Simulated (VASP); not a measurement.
Li2S (antifluorite): the bulk modulus from VASP (plane waves, PAW) at several levels of theory. Static lattice, third-order Birch-Murnaghan fit over five volumes.

```tsv
level	bulk modulus (GPa)
LDA	46.1
PBE	40.6
PBEsol	42.2
RPBE	38.2
AM05	39.8
PBE-D4	43.5
optB88-vdW	41.6
rev-vdW-DF2	41.4
revTPSS	41.0
```

The cell of the LDA run:

Space group Fm-3m (No. 225); a = 5.5696 Å, b = 5.5696 Å, c = 5.5696 Å, α = 90.00°, β = 90.00°, γ = 90.00°

```csv
atom,site,symmetry,x,y,z
Li,8c,-43m,0.2500,0.2500,0.2500
S,4a,m-3m,0.0000,0.0000,0.0000
```
(The calculation used a cell of 3 atoms; values per cell refer to that cell.)

Only levels that ran to the end are used. Left out are those held back, those with too coarse a band path, GW runs whose mesh misses a band edge, hybrids' fits of cells that aren't cubic and levels without matching references; a question may draw on a part of the rest.

The compound is Li2S in the antifluorite structure.
